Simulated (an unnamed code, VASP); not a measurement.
# Cross-check of ZrN (ZrN strained to the junction's net) between VASP and the unnamed code

Wanted: the spread between two codes on one cell, functional and k mesh. The cell is generated by rule, not measured, and may not be a known phase. The structure shown is the end of the unnamed-code relaxation below.

Main program and level: unnamed code; plane waves, with VASP 6.6.1 beside it; PBE.

## 1. The structure

It takes space group R-3m (No. 166, trigonal). The conventional cell has a = 3.118 Å, b = 3.118 Å, c = 8.229 Å, α = 90.00°, β = 90.00°, γ = 120.00°. Zr has 6 N at 2.26 Å nearest. Nearest to N lie 6 Zr at 2.26 Å. Farther neighbours and most contacts between anions are not listed.

## 2. The unnamed code: relaxation, PBE

The unnamed code runs on its default PAW (the set named soft_2) files.

This run makes the geometry at which the two programs are then compared.

The input, input.yaml:

```yaml
crystal:
  lattice:
    - [3.118, 0.0, 0.0]
    - [-1.559, 2.700267209, 0.0]
    - [0.0, 0.0, 8.1983810026]
  atoms:
    - { symbol: Zr, position: [0.0, 0.0, 0.0] }
    - { symbol: "N", position: [0.3333333333, 0.6666666667, 0.1666666667] }
    - { symbol: Zr, position: [0.6666666667, 0.3333333333, 0.3333333333] }
    - { symbol: "N", position: [0.0, 0.0, 0.5] }
    - { symbol: Zr, position: [0.3333333333, 0.6666666667, 0.6666666667] }
    - { symbol: "N", position: [0.6666666667, 0.3333333333, 0.8333333333] }
kpoints:
  mp_grid: { grid: [12, 12, 4] }
scf:
  occupations: { method: fermi_dirac, width: 0.1 }
  max_iter: 150
hamiltonian:
  xc: pbe
relax:
  f_tol: 0.01
  max_steps: 40
  cell: { fix: [a, b, angles] }
```

Launch:

```bash
> dft run input.yaml --threads 4 --pin off --max-ram 12288MiB --backend cpu --events-out ev --progress --plain --runs-dir out
```

Numbers of over 12 decimals in the logs are rounded to 6 here.

Output:

```text
Engine: dft, aarch64-unknown-linux-gnu
Pseudopotentials: kind: paw
Pseudopotential: Zr, paw, valence charge 12, recommended cutoff 420 eV (normal), Zr.paw
Pseudopotential: N, paw, valence charge 5, recommended cutoff 420 eV (normal), N.paw
Functional definition: PBE
  parameter kappa = 0.804
  parameter beta = 0.066725
  exchange = pbe_x(kappa = kappa, mu = beta*pi^2/3)
  correlation = pbe_c(beta = beta)
Crystal: 6 atoms, lattice volume = 69.026 Å³
Basis set: ecut = 420 eV, 1359 PW (Γ), exchange–correlation on 48×48×120 points (8 copies of the dense FFT grid, shifted against one another)
Bands: 32, of which v1, the nominal top of the filled ones, is band 26 counted from 1 (25 counted from 0)
Symmetry: 36 space group operations
Space group: R-3m (ITA 166), of the structure as read, at distance tolerance 4.1e-5 Å
k-points: 69 of 576
Non-local potential: Zr, projectors of the file, l = 0: 3, l = 1: 2, l = 2: 2, l = 3: 2
Non-local potential: N, projectors of the file, l = 0: 2, l = 1: 2, l = 2: 1
PAW form: soft (Blöchl's): semilocal exchange-correlation on the pseudo side does not see the compensation charge
PAW one-centre angular grid: Zr, 590 points (default); XC on 64 Gauss nodes
PAW one-centre angular grid: N, 110 points (default); XC on 64 Gauss nodes
Initial density: superposition of atomic densities (neutral atoms: chi_scale 0, normalization atom), corrected by the library's trained network
Initial wavefunctions: pseudopotential atomic-orbital guess
Functional: x = pbe(κ = 0.804, μ = 0.219515), c = pbe(β = 0.066725)
SCF iter   1: F=—  HF=-13713.614179 eV  |F-HF|=—  |Δ(HF+E_count)|=         —  Δρ=1.96e-3  dr2=2.40e-3  ethr=1.77e-3  ⟨swp⟩=4.7  Hψ=8585  notcnv=0
preconditioner: auto → Kerker (q_TF=auto, 2.594 Å⁻¹)  [metal: Δε(μ)=0.026 eV  Ē_g=17.582 eV  σ=0.100 eV  W_gap=0.07  n_scr=24 (ndim 8)  ℏωp=30.0 eV  f_vac=0.000  D(μ)=1.74/eV (n_scr^D=4)]
SCF iter   2: F=—  HF=-13713.612217 eV  |F-HF|=—  |Δ(HF+E_count)|=   1.96e-3  Δρ=8.56e-4  dr2=3.48e-4  ethr=4.71e-6  ⟨swp⟩=2.0  Hψ=4485  notcnv=0
SCF iter   3: F=—  HF=-13713.612221 eV  |F-HF|=—  |Δ(HF+E_count)|=   4.24e-6  Δρ=3.45e-4  dr2=7.40e-5  ethr=6.83e-7  ⟨swp⟩=2.0  Hψ=2883  notcnv=0
SCF iter   4: F=—  HF=-13713.612236 eV  |F-HF|=—  |Δ(HF+E_count)|=   1.45e-5  Δρ=6.04e-5  dr2=2.24e-6  ethr=1.45e-7  ⟨swp⟩=3.0  Hψ=4115  notcnv=0
SCF iter   5: F=—  HF=-13713.612236 eV  |F-HF|=—  |Δ(HF+E_count)|=   2.36e-7  Δρ=1.40e-5  dr2=1.24e-7  ethr=4.39e-9  ⟨swp⟩=2.2  Hψ=3008  notcnv=0
SCF iter   6: F=-13713.612236 eV  HF=-13713.612236 eV  |F-HF|=5.06e-10  |Δ(HF+E_count)|=   7.89e-9  Δρ=3.18e-6  dr2=3.96e-9  ethr=1.96e-10  ⟨swp⟩=4.0  Hψ=6926  notcnv=0
SCF 1 converged in 6 iterations: F = -13713.612236 eV  dr2 = 3.96e-9
  greatest PAW one-centre occupation: 0.996 electrons in one spin orbital (limit 2), on the Zr atom at site 4 (counted from 0), in its partial waves of l = 0
relax step   1: F+E_penalty+E_count = -13713.61223571 eV  Δ(F+E_penalty+E_count) = +0.000e0 eV  max|allowed force component| = 1.263e-27 eV/Å  Δτ_max = 0.0000 Å  P = +14.684 GPa  Ω = 69.026 Å³  fix = [a, b, alpha, beta, gamma]  reactions: a +21.101, b +21.101 GPa  (6 SCF iters, dr2 threshold 1.00e-7 eV, accepted)
[...]
relax step   2: F+E_penalty+E_count = -13713.61162979 eV  Δ(F+E_penalty+E_count) = +6.059e-4 eV  max|allowed force component| = 7.497e-26 eV/Å  Δτ_max = 0.0000 Å  P = +12.597 GPa  Ω = 69.495 Å³  energy of the carried Pulay correction = -1.084e-3 eV  fix = [a, b, alpha, beta, gamma]  reactions: a +19.651, b +19.651 GPa  (4 SCF iters, dr2 threshold 6.00e-7 eV, accepted)
[...]
relax step   3: F+E_penalty+E_count = -13713.61311853 eV  Δ(F+E_penalty+E_count) = -1.489e-3 eV  max|allowed force component| = 1.857e-25 eV/Å  Δτ_max = 0.0000 Å  P = +13.525 GPa  Ω = 69.284 Å³  energy of the carried Pulay correction = -5.982e-4 eV  fix = [a, b, alpha, beta, gamma]  reactions: a +20.294, b +20.294 GPa  (4 SCF iters, dr2 threshold 6.00e-7 eV, accepted)
[...]
relax step   4: F+E_penalty+E_count = -13713.61373861 eV  Δ(F+E_penalty+E_count) = -6.201e-4 eV  max|allowed force component| = 9.548e-29 eV/Å  Δτ_max = 0.0000 Å  P = +13.539 GPa  Ω = 69.284 Å³  fix = [a, b, alpha, beta, gamma]  reactions: a +20.301, b +20.301 GPa  stress off target by 1.38e-2 GPa on what of the cell is left free  SCF on the basis re-selected at this cell (its energy is not comparable with the rows above)  (5 SCF iters)
basis re-selected at this cell: Δ(F+E_penalty+E_count) = -6.201e-4 eV, ΔP = +0.013 GPa vs the last step (what re-selecting the basis moved, of the pressure what is left beyond the Pulay correction that the steps carried, after the strain that the cell walked since its last selection, with what the two solves' SCF thresholds leave and, on support functions, any second-order correction that the steps lacked; it is no m [...]
SCF converged after 5 iterations
Free energy (F): -13713.613739 eV
Harris-Foulkes:  -13713.613739 eV  (|F-HF|=1.82e-12)
Internal energy: -13713.555503 eV  (E = F + TS)
E sigma→0 (E₀):  -13713.584621 eV
Entropy (-TS):   -0.058236 eV (-9.706 meV/atom)
Fermi energy:    18.432443 eV
--- Per-component energies (eV) ---
  E_band       = -37.203242
  E_kinetic    = 1412.269545
  E_local      = -1793.599527  (includes V_loc(G=0)·N_el)
  E_nonlocal   = 370.053526
  E_hartree    = 542.925923
  E_xc         = -675.652777
  E_vxc        = -816.080739  (∫ρ·V_xc dr)
  E_paw        = -9241.996310  (= ΣΔE_a)
  E_vpaw       = -295.698228  (= ΣTr[D̂ρ^β])
  E_aug_tail   = 0.000340  (compensation charges beyond the density's cutoff)
  E_ewald      = -4327.556223
  E_smearing   = -0.058236  (= −TS)
  E_closure    = 0.000000  (closes the sum)
  Σ components = -13713.613739   (vs F -13713.613739, Δ=0.00e0)
--- Forces (eV/Å), atoms counted from 1 ---
  atom   1  Zr     0.00000000     0.00000000    -0.00000000
  atom   2  N      0.00000000     0.00000000     0.00000000
  atom   3  Zr     0.00000000    -0.00000000    -0.00000000
  atom   4  N     -0.00000000     0.00000000     0.00000000
  atom   5  Zr     0.00000000     0.00000000     0.00000000
  atom   6  N     -0.00000000     0.00000000     0.00000000
  max |Σ_I F_I| component: 1.86e-28 eV/Å
--- Stress (GPa, compression-positive) ---
       20.300876      -0.000000      -0.000000
       -0.000000      20.300876      -0.000000
       -0.000000      -0.000000       0.013759
  P = ⅓ Tr σ = 13.5385 GPa (135.385 kbar)
--- Relaxed structure (3 steps of the walk, 3 accepted, 1 SCFs on fresh bases) ---
  F+E_penalty+E_count = -13713.61373861 eV   max|allowed force component| = 9.548e-29 eV/Å   (the final SCF, on the basis selected at the relaxed cell)
  cell:  # Å, volume = 69.2840 Å³
    - [3.118000, 0, 0]
    - [-1.559000, 2.700267, 0]
    - [0, 0, 8.229058]
  atoms:
    - { symbol: Zr, position: [0, 0, 0] }
    - { symbol: N, position: [0.333333, 0.666667, 0.166667] }
    - { symbol: Zr, position: [0.666667, 0.333333, 0.333333] }
    - { symbol: N, position: [0, 0, 0.5] }
    - { symbol: Zr, position: [0.333333, 0.666667, 0.666667] }
    - { symbol: N, position: [0.666667, 0.333333, 0.833333] }
```

Run time: 5.4 s. Hardware: 4 threads of Arm Neoverse V2, shared host; peak memory 0.46 GiB.

The column dr2 measures how far the density is from self-consistency, as an energy; F and HF (Harris–Foulkes) agree once it is small.

## 3. VASP: single point, PBE

The same cell, functional, mesh and smearing now go to VASP, with its own data sets.

Lines of VASP's logs that name or quote its potential files are left out.

The input, INCAR:

```
SYSTEM = ZrN
PREC = Accurate
ENCUT = 600
EDIFF = 1E-06
NELM = 120
ISMEAR = -1
SIGMA = 0.1
LREAL = .FALSE.
ALGO = Normal
GGA = PE
NBANDS = 31
LASPH = .TRUE.
LORBIT = 11
LWAVE = .FALSE.
LCHARG = .FALSE.
ISIF = 2
GGA_COMPAT = .FALSE.
KPAR = 2
```

The input, POSCAR:

```
ZrN
1.0
    3.1180000000      0.0000000000      0.0000000000
   -1.5590000000      2.7002672090      0.0000000000
    0.0000000000      0.0000000000      8.2290580768
Zr N
3 3
Direct
    0.0000000000      0.0000000000      0.0000000000
    0.6666666667      0.3333333333      0.3333333333
    0.3333333333      0.6666666667      0.6666666667
    0.3333333333      0.6666666667      0.1666666667
    0.0000000000      0.0000000000      0.5000000000
    0.6666666667      0.3333333333      0.8333333333
```

The input, KPOINTS:

```
Automatic mesh
0
Gamma
12 12 4
0 0 0
```

Potentials, in the order of the species: Zr_sv and N (PBE family, release 64).

Launch:

```bash
> mpirun -np 2 vasp_std
```

Output:

```text
[banner, memory and clock lines left out]
running    2 mpi-ranks, on    1 nodes
 distrk:  each k-point on    1 cores,    2 groups
 distr:  one band on    1 cores,    1 groups

 POSCAR found type information on POSCAR ZrN
 POSCAR found :  2 types and       6 ions
 LDA part: xc-table for (Slater+PW92), standard interpolation
 POSCAR, INCAR and KPOINTS ok, starting setup
 FFT: planning ... GRIDC
 FFT: planning ... GRID_SOFT
 FFT: planning ... GRID
 WAVECAR not read
 entering main loop
       N       E                     dE             d eps       ncg     rms          rms(c)
DAV:   1     0.546354724846E+03    0.54635E+03   -0.30930E+04  4278   0.189E+03
DAV:   2    -0.228058006520E+02   -0.56916E+03   -0.55351E+03  5028   0.507E+02
DAV:   3    -0.688050397356E+02   -0.45999E+02   -0.45543E+02  6733   0.128E+02
DAV:   4    -0.710863895767E+02   -0.22813E+01   -0.22776E+01  6340   0.239E+01
DAV:   5    -0.711351354954E+02   -0.48746E-01   -0.48741E-01  5952   0.361E+00    0.410E+01
DAV:   6    -0.608009927372E+02    0.10334E+02   -0.62835E+01  4970   0.409E+01    0.176E+01
DAV:   7    -0.608125841009E+02   -0.11591E-01   -0.55367E+00  6748   0.108E+01    0.992E+00
DAV:   8    -0.608008976207E+02    0.11686E-01   -0.29322E-01  5169   0.369E+00    0.998E-01
DAV:   9    -0.607908158913E+02    0.10082E-01   -0.13014E-01  5867   0.151E+00    0.694E-01
DAV:  10    -0.607901128470E+02    0.70304E-03   -0.17161E-02  5412   0.884E-01    0.190E-01
DAV:  11    -0.607901851328E+02   -0.72286E-04   -0.68235E-04  6467   0.198E-01    0.453E-02
DAV:  12    -0.607901606096E+02    0.24523E-04   -0.54644E-05  5822   0.451E-02    0.147E-02
DAV:  13    -0.607901609284E+02   -0.31877E-06   -0.26981E-06  4098   0.120E-02
   1 F= -.60790161E+02 E0= -.60761050E+02  d E =-.582218E-01
```

From OUTCAR (step 3):

```text
ion  position               nearest neighbor table
   1  0.000  0.000  0.000-   4 2.26   6 2.26   6 2.26   4 2.26   6 2.26   4 2.26   2 3.28   3 3.28
                             3 3.28   2 3.28   2 3.28   3 3.28
   2  0.667  0.333  0.333-   4 2.26   4 2.26   4 2.26   5 2.26   5 2.26   5 2.26   1 3.28   1 3.28
                             1 3.28   3 3.28   3 3.28   3 3.28
   3  0.333  0.667  0.667-   6 2.26   6 2.26   6 2.26   5 2.26   5 2.26   5 2.26   1 3.28   1 3.28
                             1 3.28   2 3.28   2 3.28   2 3.28
   4  0.333  0.667  0.167-   2 2.26   2 2.26   2 2.26   1 2.26   1 2.26   1 2.26
   5  0.000  0.000  0.500-   2 2.26   3 2.26   2 2.26   3 2.26   2 2.26   3 2.26
   6  0.667  0.333  0.833-   3 2.26   3 2.26   3 2.26   1 2.26   1 2.26   1 2.26

  LATTYP: Found a hexagonal cell.
 ALAT       =     3.1180000000
 C/A-ratio  =     2.6392104159

 Subroutine GETGRP returns: Found 12 space group operations
 (whereof 12 operations were pure point group operations)

The static configuration has the point symmetry D_3d.

 Found     69 irreducible k-points:

   k-points           NKPTS =     69   k-points in BZ     NKDIM =     69   number of bands    NBANDS=     31

   dimension x,y,z NGX =    28 NGY =   28 NGZ =   70
   dimension x,y,z NGXF=    56 NGYF=   56 NGZF=  140

   ENCUT  =  600.0 eV  44.10 Ry    6.64 a.u.   6.23  6.23 16.44*2*pi/ulx,y,z

   NELECT =      51.0000    total number of electrons

 k-points in reciprocal lattice and weights: Automatic mesh
   0.00000000  0.00000000  0.00000000       0.002
   0.08333333 -0.00000000  0.00000000       0.010
   0.16666667 -0.00000000  0.00000000       0.010
   0.25000000 -0.00000000  0.00000000       0.010
   0.33333333 -0.00000000  0.00000000       0.010
   0.41666667 -0.00000000  0.00000000       0.010
   0.50000000 -0.00000000  0.00000000       0.005
   0.08333333  0.08333333  0.00000000       0.010
   0.16666667  0.08333333  0.00000000       0.021
[...]
0.33333333  0.25000000  0.50000000       0.021
   0.33333333  0.33333333  0.50000000       0.003

 average (electrostatic) potential at core
       1 -71.6179       2 -71.6179       3 -71.6179       4 -57.0058       5 -57.0058
       6 -57.0058

 E-fermi :  12.4689

 k-point     1 :       0.0000    0.0000    0.0000
  band No.  band energies     occupation
    ...
     23       9.9791      2.00000
     24       9.9791      2.00000
     25      11.3627      1.99997
     26      12.3858      1.39326
     27      12.3858      1.39326
     28      13.9268      0.00000
     29      13.9268      0.00000
     30      14.2969      0.00000
     31      14.2975      0.00000

 k-point     2 :       0.0833   -0.0000    0.0000
  band No.  band energies     occupation
    ...
     22       9.1273      2.00000
     23       9.4440      2.00000
     24       9.7071      2.00000
     25      11.5535      1.99979
     26      12.4258      1.21264
     27      12.6543      0.27095
     28      13.1947      0.00141
     29      13.7855      0.00000
     30      14.1992      0.00000
     31      14.6137      0.00000

 k-point     3 :       0.1667   -0.0000    0.0000
  band No.  band energies     occupation
    ...
     22       8.2054      2.00000
     23       8.6630      2.00000
     24       9.1327      2.00000
     25      11.7887      1.99778
     26      12.0995      1.95149
     27      12.7555      0.10778
     28      13.3322      0.00036
     29      14.0059      0.00000
     30      14.1993      0.00000
     31      15.2617      0.00000

  Total        8.8565924      8.8565924      0.0948278      0.0000000      0.0000000      0.0000000
  in kB      204.8067475    204.8067475      2.1928724      0.0000000      0.0000000      0.0000000
  external PRESSURE =     137.2687891 kB  Pullay stress =       0.0000000 kB

  energy-cutoff  :      600.00
  volume of cell :       69.28
      direct lattice vectors                 reciprocal lattice vectors
     3.118000000  0.000000000  0.000000000     0.320718409  0.185166860  0.000000000
    -1.559000000  2.700267209  0.000000000     0.000000000  0.370333720  0.000000000
     0.000000000  0.000000000  8.229058077     0.000000000  0.000000000  0.121520591

 POSITION                                       TOTAL-FORCE (eV/Angst)
 -----------------------------------------------------------------------------------
      0.00000      0.00000      0.00000        -0.000000      0.000000      0.000000
      1.55900      0.90009      2.74302         0.000000      0.000000      0.000000
     -0.00000      1.80018      5.48604         0.000000     -0.000000     -0.000000
     -0.00000      1.80018      1.37151        -0.000000      0.000000     -0.000000
      0.00000      0.00000      4.11453        -0.000000      0.000000      0.000000
      1.55900      0.90009      6.85755        -0.000000      0.000000      0.000000
 -----------------------------------------------------------------------------------
    total drift:                               -0.000000      0.000000      0.000000

  FREE ENERGIE OF THE ION-ELECTRON SYSTEM (eV)
  ---------------------------------------------------
  free  energy   TOTEN  =       -60.7901609284 eV

  energy  without entropy=      -60.7319391240  energy(sigma->0) =      -60.76105003

 total charge
# of ion       s       p       d       tot
------------------------------------------
    1        2.170   6.043   1.729   9.942
    2        2.170   6.043   1.729   9.942
    3        2.170   6.043   1.729   9.942
    4        1.244   2.492   0.000   3.736
    5        1.244   2.492   0.000   3.736
    6        1.244   2.492   0.000   3.736
--------------------------------------------------
tot         10.241  25.605   5.187  41.033

[... 3 further parts left out ...]
```

The run ends at a pressure of 13.73 GPa.

## 4. Side by side

Known differences besides the potentials themselves: the cutoff is 420 eV in the unnamed code and 600 eV in VASP; the unnamed code's pressure holds a Pulay correction, VASP's none. Total energies have different zeros and are not compared.

Compared:

| quantity | unnamed code | VASP | difference |
| --- | --- | --- | --- |
| pressure (GPa) | 13.54 | 13.73 | -0.19 |

## 5. Outcome

```yaml
difference_in_pressure_single_point_pbe: -0.19 GPa
```

**Reading.** The difference in pressure is -0.19 GPa (single point, PBE), within the 1 GPa picked in this series as the mark of a large difference. How closely two codes agree says nothing of how well the functional describes the real material.

[Lines on the potential files, build, host, timing and source positions are cut from VASP's logs without a mark.]

[Logs are printed without paths, hosts, clocks, repeated set-up lines and the standing remarks that a program may print on its own settings, such as how far it seeks lower states.]

[Hosts, paths, dates, database ids (printed as entryN), source tags and the programs' standing remarks are cut or masked in the printed files.]

[VASP runs that did not converge can be left out without a line of their own.]
